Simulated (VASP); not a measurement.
Given:

```xyz
3
Lattice="0.0000 3.1415 3.1415 3.1415 0.0000 3.1415 3.1415 3.1415 0.0000" Properties=species:S:1:pos:R:3 pbc="T T T"
Ba     3.1415     6.2830     3.1415
F      1.5708     1.5708     1.5708
F      4.7123     4.7123     4.7123
```

All values below come from PBE GGA, VASP's PBE PAW potentials (set 64) (plane waves; VASP). Settings: 600 eV cut-off, 8×8×8 Γ-centred mesh, Gaussian smearing of 0.050 eV, potentials Ba_sv F.

Stress in GPa, positive for a compressed cell; the cube axes lie along x, y and z, and the ions stay on their sites.

```json
[
 {"strain": "none", "σxx": "-0.08", "σyy": "-0.08", "σzz": "-0.08"},
 {"strain": "εxx = -1.0 %, εzz = -1.0 %", "σxx": "1.22", "σyy": "0.73", "σzz": "1.22"},
 {"strain": "εxx = -1.0 %, εyy = -1.0 %, εzz = -1.0 %", "σxx": "1.67", "σyy": "1.67", "σzz": "1.67"},
 {"strain": "εyy = +1.0 %", "σxx": "-0.44", "σyy": "-0.93", "σzz": "-0.44"}
]
```

Fit C11 and C12 to these rows, and predict the stress for εxx = +1.5 %, εyy = +1.5 %, εzz = +1.5 %.

Least squares on Δσ_i = −C11 ε_i − C12 (ε_j + ε_k) over all components shown gives C11 = 90 GPa and C12 = 41 GPa, and so σxx, σyy, σzz = -2.67, -2.67, -2.67 GPa. The run gave -2.24, -2.24, -2.24 GPa; the difference holds the non-linear terms and numerical noise.

Left out are shears, moved atoms, failed runs and, from the fit, strains over 2.5 %.

The compound is BaF2 in the fluorite structure.
